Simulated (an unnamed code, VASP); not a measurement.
**Cross-check of RbSbS3 between VASP and the unnamed code**

Wanted: the spread between two codes on one cell, functional and k mesh. The cell is generated by rule, not measured, and may not be a known phase. The cell is taken from a series of runs on this material, whose earlier steps may have relaxed, scaled, displaced or heated it; both programs get it as it stands.

Method: plane waves, with VASP 6.6.1 beside it; PBEsol, in the unnamed code.

The structure was built from a prototype and need not be the compound's stable phase.

## 1. The starting structure

It takes space group Amm2 (No. 38, orthorhombic). Conventional cell: a = 3.863 Å, b = 7.761 Å, c = 9.226 Å, α = 90.00°, β = 90.00°, γ = 90.00°. Nearest to Rb lie 11 S at 3.49 to 3.94 Å and 2 Rb at 3.86 Å. Nearest to Sb lie 4 S at 2.29 to 2.50 Å. S has 2 Sb at 2.50 Å and 3 Rb at 3.94 Å nearest. Nearest to S lie 1 Sb at 2.29 Å and 4 Rb at 3.49 to 3.67 Å. Farther neighbours and most contacts between anions are not listed.

## 2. VASP: zone-centre phonons, PBEsol

Second derivatives magnify differences that forces hide, and they need a tight electronic threshold.

Lines of VASP's logs that name or quote its potential files are left out.

Input file INCAR:

```
SYSTEM = RbSbS3
PREC = Accurate
ENCUT = 500
EDIFF = 1E-08
NELM = 120
ISMEAR = 1
SIGMA = 0.2
LREAL = .FALSE.
ALGO = Normal
GGA = PS
NBANDS = 22
LORBIT = 11
LWAVE = .FALSE.
LCHARG = .FALSE.
ISIF = 2
IBRION = 8
LASPH = .TRUE.
GGA_COMPAT = .FALSE.
KPAR = 2
```

Input file POSCAR:

```
RbSbS3
1.0
    3.8628366447      0.0000000000      0.0000000000
    0.0000000000      3.8807253106      4.6131835866
    0.0000000000     -3.8807253106      4.6131835866
Rb Sb S
1 1 3
Direct
    0.0000000000      0.0016795367      0.0016795367
    0.5000000000      0.4034542579      0.4034542579
    0.0000000000      0.5747103374      0.5747103374
    0.5000000000      0.5166177267      0.0211379763
    0.5000000000      0.0211379763      0.5166177267
```

Input file KPOINTS:

```
Automatic mesh
0
Gamma
10 6 6
0 0 0
```

PAW data sets: Rb_sv, Sb and S (PBE family, release 64).

The run is started by

```sh
mpirun -np 2 vasp_std
```

Numbers of over 12 decimals in the logs are rounded to 6 here.

Output:

```text
[banner, memory and clock lines left out]
running    2 mpi-ranks, on    1 nodes
 distrk:  each k-point on    1 cores,    2 groups
 distr:  one band on    1 cores,    1 groups

 POSCAR found type information on POSCAR RbSbS
 POSCAR found :  3 types and       5 ions
|                                                                             |
|               ----> ADVICE to this user running VASP <----                  |
|                                                                             |
|     You enforced a specific xc type in the INCAR file but a different       |
|     [... a line on the potential file left out ...]
|     I HOPE YOU KNOW WHAT YOU ARE DOING!                                     |
|                                                                             |

 LDA part: xc-table for (Slater+PW92), standard interpolation
 POSCAR, INCAR and KPOINTS ok, starting setup
 FFT: planning ... GRIDC
 FFT: planning ... GRID_SOFT
 FFT: planning ... GRID
 WAVECAR not read
 entering main loop
       N       E                     dE             d eps       ncg     rms          rms(c)
DAV:   1     0.183680171417E+03    0.18368E+03   -0.12878E+04  3432   0.121E+03
DAV:   2    -0.683652641272E+01   -0.19052E+03   -0.18290E+03  4718   0.209E+02
DAV:   3    -0.217382574564E+02   -0.14902E+02   -0.14769E+02  4458   0.659E+01
DAV:   4    -0.221520142044E+02   -0.41376E+00   -0.41290E+00  5080   0.112E+01
DAV:   5    -0.221620556821E+02   -0.10041E-01   -0.10040E-01  4756   0.151E+00    0.110E+01
DAV:   6    -0.209319353130E+02    0.12301E+01   -0.17941E+00  3972   0.719E+00    0.789E+00
DAV:   7    -0.208545882818E+02    0.77347E-01   -0.77996E-01  4320   0.393E+00    0.304E+00
DAV:   8    -0.208436205832E+02    0.10968E-01   -0.83031E-02  3984   0.157E+00    0.983E-01
DAV:   9    -0.208420078358E+02    0.16127E-02   -0.13842E-02  4326   0.750E-01    0.225E-01
DAV:  10    -0.208421712468E+02   -0.16341E-03   -0.18265E-03  4170   0.209E-01    0.140E-01
DAV:  11    -0.208422224072E+02   -0.51160E-04   -0.38220E-04  4210   0.116E-01    0.363E-02
DAV:  12    -0.208422234379E+02   -0.10307E-05   -0.89311E-05  4200   0.553E-02    0.247E-02
DAV:  13    -0.208422283562E+02   -0.49183E-05   -0.12644E-05  4318   0.184E-02    0.883E-03
DAV:  14    -0.208422293141E+02   -0.95789E-06   -0.23425E-06  4194   0.866E-03    0.482E-03
DAV:  15    -0.208422294284E+02   -0.11427E-06   -0.20417E-07  4268   0.272E-03    0.969E-04
DAV:  16    -0.208422294948E+02   -0.66454E-07   -0.53834E-08  4014   0.129E-03    0.422E-04
DAV:  17    -0.208422295182E+02   -0.23330E-07   -0.11033E-08  2754   0.609E-04    0.238E-04
DAV:  18    -0.208422295154E+02    0.27658E-08   -0.18232E-09  2460   0.264E-04
   1 F= -.20842230E+02 E0= -.20843906E+02  d E =0.503022E-02
 Linear response reoptimize wavefunctions to high precision
DAV:   1    -0.208422295083E+02    0.70686E-08   -0.63555E-10  2586   0.157E-04
DAV:   2    -0.208422295083E+02    0.10459E-10   -0.19505E-10  2364   0.813E-05
 Linear response DOF=          12
 Linear response progress:
  Degree of freedom:   1/ 12
       N       E                     dE             d eps       ncg     rms          rms(c)
RMM:   1    -0.222366866409E+00   -0.22237E+00    0.13709E-01  9768   0.182E+00
RMM:   2    -0.226807679495E+00   -0.44408E-02   -0.21422E-02  9213   0.366E-01    0.213E-02
RMM:   3    -0.228251967053E+00   -0.14443E-02   -0.23014E-03 10561   0.108E-01    0.223E-02
RMM:   4    -0.228305172574E+00   -0.53206E-04   -0.27669E-05 11048   0.202E-02    0.188E-02
RMM:   5    -0.228394804440E+00   -0.89632E-04   -0.80706E-06  9950   0.142E-02    0.141E-03
RMM:   6    -0.228400500640E+00   -0.56962E-05   -0.78314E-07 11193   0.340E-03    0.110E-03
RMM:   7    -0.228412304677E+00   -0.11804E-04   -0.15681E-07 11485   0.143E-03    0.367E-04
RMM:   8    -0.228415054539E+00   -0.27499E-05   -0.38634E-08 12194   0.566E-04    0.221E-04
RMM:   9    -0.228414955052E+00    0.99487E-07   -0.99872E-10 11806   0.243E-04    0.564E-05
RMM:  10    -0.228414656377E+00    0.29867E-06   -0.34801E-09 12402   0.111E-04    0.207E-05
RMM:  11    -0.228414581049E+00    0.75328E-07   -0.75641E-10 11917   0.572E-05    0.576E-06
RMM:  12    -0.228414600337E+00   -0.19288E-07   -0.50812E-09 12232   0.353E-05    0.220E-06
RMM:  13    -0.228414610028E+00   -0.96916E-08   -0.33519E-09 11461   0.267E-05    0.196E-06
 first order change of Fermi-energy  -0.10027E-03
 force on displaced ion       1 direction 1 :  -0.806   0.000  -0.000
 Linear response progress:
  Degree of freedom:   2/ 12
       N       E                     dE             d eps       ncg     rms          rms(c)
RMM:   1    -0.243216556409E+00   -0.24322E+00    0.15278E-01 10771   0.189E+00
RMM:   2    -0.248430936011E+00   -0.52144E-02   -0.21934E-02 10206   0.421E-01    0.337E-02
[...]
RMM:   3    -0.284076568505E-01    0.68233E-03   -0.47387E-04  5987   0.829E-02    0.143E-01
RMM:   4    -0.279619672637E-01    0.44569E-03   -0.18486E-04  5986   0.554E-02    0.576E-02
RMM:   5    -0.278231668016E-01    0.13880E-03   -0.48427E-05  6148   0.285E-02    0.147E-02
RMM:   6    -0.278283246140E-01   -0.51578E-05   -0.50904E-06  6143   0.105E-02    0.383E-03
RMM:   7    -0.278350278365E-01   -0.67032E-05   -0.30695E-07  6677   0.229E-03    0.151E-03
[...]
RMM:   9    -0.116882842542E+00    0.33352E-06    0.10047E-06 12095   0.264E-04    0.418E-05
RMM:  10    -0.116882696074E+00    0.14647E-06   -0.34339E-07 12612   0.111E-04    0.204E-05
RMM:  11    -0.116882668561E+00    0.27513E-07   -0.11727E-07 12848   0.541E-05    0.754E-06
RMM:  12    -0.116882705275E+00   -0.36714E-07   -0.19699E-07 12875   0.324E-05    0.252E-06
RMM:  13    -0.116882711479E+00   -0.62046E-08    0.81420E-08 13374   0.208E-05    0.104E-06
 first order change of Fermi-energy  -0.88246E-04
 force on displaced ion       3 direction 2 :   0.000  -0.570   0.002
 Linear response progress:
  Degree of freedom:   9/ 12
       N       E                     dE             d eps       ncg     rms          rms(c)
RMM:   1    -0.116879840378E+00   -0.11688E+00    0.69921E-03  7542   0.157E+00
RMM:   2    -0.113289520674E+00    0.35903E-02   -0.36979E-03  5481   0.284E-01    0.166E-01
RMM:   3    -0.113367822336E+00   -0.78302E-04   -0.26039E-04  5799   0.701E-02    0.861E-02
RMM:   4    -0.113533340746E+00   -0.16552E-03   -0.61397E-05  6219   0.303E-02    0.296E-02
RMM:   5    -0.113572992377E+00   -0.39652E-04   -0.80194E-06  6671   0.117E-02    0.709E-03
RMM:   6    -0.113543478480E+00    0.29514E-04   -0.25575E-06  6641   0.566E-03    0.181E-03
RMM:   7    -0.113551442138E+00   -0.79637E-05   -0.35119E-07  7296   0.179E-03    0.102E-03
RMM:   8    -0.113553430598E+00   -0.19885E-05    0.37018E-07  7306   0.837E-04    0.271E-04
RMM:   9    -0.113552593210E+00    0.83739E-06   -0.29067E-07  7873   0.357E-04    0.108E-04
RMM:  10    -0.113552599273E+00   -0.60634E-08   -0.54200E-07  7835   0.154E-04    0.411E-05
RMM:  11    -0.113552724061E+00   -0.12479E-06   -0.31272E-07  8408   0.696E-05    0.269E-05
RMM:  12    -0.113552759084E+00   -0.35024E-07    0.29719E-07  8353   0.354E-05    0.344E-06
RMM:  13    -0.113552771173E+00   -0.12089E-07    0.32626E-08  8416   0.236E-05    0.134E-06
RMM:  14    -0.113552765722E+00    0.54516E-08    0.32761E-08  8195   0.186E-05    0.901E-07
 first order change of Fermi-energy  -0.53873E-01
 force on displaced ion       3 direction 3 :   0.000   0.000  -8.916
 Linear response progress:
  Degree of freedom:  10/ 12
       N       E                     dE             d eps       ncg     rms          rms(c)
RMM:   1    -0.108114424181E+00   -0.10811E+00   -0.13977E-02 16816   0.158E+00
RMM:   2    -0.105536630627E+00    0.25778E-02   -0.55270E-03 12881   0.303E-01    0.671E-02
RMM:   3    -0.105673054349E+00   -0.13642E-03   -0.26025E-04 13992   0.676E-02    0.406E-02
RMM:   4    -0.105918013052E+00   -0.24496E-03   -0.74709E-05 14750   0.382E-02    0.114E-02
RMM:   5    -0.105944002236E+00   -0.25989E-04   -0.70739E-06 16585   0.105E-02    0.634E-03
RMM:   6    -0.105955948101E+00   -0.11946E-04   -0.70871E-07 16564   0.371E-03    0.989E-04
RMM:   7    -0.105959108863E+00   -0.31608E-05   -0.10096E-07 18275   0.119E-03    0.458E-04
RMM:   8    -0.105960742337E+00   -0.16335E-05    0.12864E-06 18289   0.608E-04    0.835E-05
RMM:   9    -0.105960214394E+00    0.52794E-06    0.15695E-06 20346   0.230E-04    0.352E-05
RMM:  10    -0.105959816480E+00    0.39791E-06   -0.13229E-06 20138   0.930E-05    0.107E-05
RMM:  11    -0.105959901776E+00   -0.85296E-07   -0.69353E-07 21200   0.475E-05    0.106E-05
RMM:  12    -0.105959895863E+00    0.59136E-08    0.50680E-08 21106   0.297E-05    0.265E-06
 first order change of Fermi-energy  -0.86232E-04
 force on displaced ion       4 direction 1 :  -0.388   0.002  -0.002
 Linear response progress:
  Degree of freedom:  11/ 12
       N       E                     dE             d eps       ncg     rms          rms(c)
RMM:   1    -0.121964777306E+00   -0.12196E+00   -0.12618E-02 12209   0.170E+00
RMM:   2    -0.116426451728E+00    0.55383E-02   -0.57736E-03  8461   0.381E-01    0.225E-01
RMM:   3    -0.116747814639E+00   -0.32136E-03   -0.68034E-04  9042   0.107E-01    0.105E-01
RMM:   4    -0.117088941930E+00   -0.34113E-03   -0.26018E-04  9614   0.572E-02    0.336E-02
RMM:   5    -0.117102158658E+00   -0.13217E-04   -0.15733E-05 10119   0.179E-02    0.112E-02
RMM:   6    -0.117081726309E+00    0.20432E-04   -0.31522E-06 11075   0.702E-03    0.408E-03
RMM:   7    -0.117084967533E+00   -0.32412E-05   -0.40628E-07 11433   0.269E-03    0.120E-03
RMM:   8    -0.117087321032E+00   -0.23535E-05    0.33692E-07 11871   0.109E-03    0.338E-04
RMM:   9    -0.117087570237E+00   -0.24921E-06    0.81313E-08 12497   0.455E-04    0.110E-04
RMM:  10    -0.117087424536E+00    0.14570E-06    0.74583E-08 13340   0.186E-04    0.368E-05
RMM:  11    -0.117087393541E+00    0.30994E-07   -0.40016E-07 13525   0.827E-05    0.118E-05
RMM:  12    -0.117087423201E+00   -0.29660E-07   -0.16057E-07 13720   0.447E-05    0.526E-06
RMM:  13    -0.117087403557E+00    0.19645E-07    0.24369E-08 14130   0.280E-05    0.216E-06
RMM:  14    -0.117087411549E+00   -0.79922E-08   -0.49301E-08 13941   0.210E-05    0.728E-07
 first order change of Fermi-energy   0.28809E+00
 force on displaced ion       4 direction 2 :   0.000 -11.265   6.025
 Linear response progress:
  Degree of freedom:  12/ 12
       N       E                     dE             d eps       ncg     rms          rms(c)
RMM:   1    -0.120307978230E+00   -0.12031E+00   -0.16686E-02 11710   0.163E+00
RMM:   2    -0.115848106341E+00    0.44599E-02   -0.52594E-03  8453   0.349E-01    0.153E-01
RMM:   3    -0.116052602020E+00   -0.20450E-03   -0.46126E-04  9208   0.922E-02    0.747E-02
RMM:   4    -0.116303712573E+00   -0.25111E-03   -0.18194E-04  9689   0.507E-02    0.257E-02
RMM:   5    -0.116325791182E+00   -0.22079E-04   -0.12942E-05 10305   0.164E-02    0.102E-02
RMM:   6    -0.116317417611E+00    0.83736E-05   -0.24832E-06 10964   0.644E-03    0.381E-03
RMM:   7    -0.116323026404E+00   -0.56088E-05   -0.37362E-07 11516   0.251E-03    0.922E-04
RMM:   8    -0.116321943817E+00    0.10826E-05    0.43145E-07 12276   0.976E-04    0.301E-04
RMM:   9    -0.116323104142E+00   -0.11603E-05   -0.13274E-06 12145   0.507E-04    0.150E-04
RMM:  10    -0.116322584170E+00    0.51997E-06    0.15806E-06 13377   0.227E-04    0.324E-05
RMM:  11    -0.116322453395E+00    0.13078E-06   -0.13129E-06 13530   0.107E-04    0.182E-05
RMM:  12    -0.116322508453E+00   -0.55058E-07   -0.30634E-07 14080   0.499E-05    0.108E-05
RMM:  13    -0.116322510124E+00   -0.16716E-08   -0.17681E-08 13402   0.324E-05    0.192E-06
 first order change of Fermi-energy  -0.36001E+00
 force on displaced ion       4 direction 3 :   0.000   6.022  -5.367
 Linear response finished
```

[end of part 1 of 2]

[Lines on the potential files, build, host, timing and source positions are cut from VASP's logs without a mark.]

[Logs are printed without paths, hosts, clocks, repeated set-up lines and the standing remarks that a program may print on its own settings, such as how far it seeks lower states.]

[Hosts, paths, dates, database ids (printed as entryN), source tags and the programs' standing remarks are cut or masked in the printed files.]

[VASP runs that did not converge can be left out without a line of their own.]
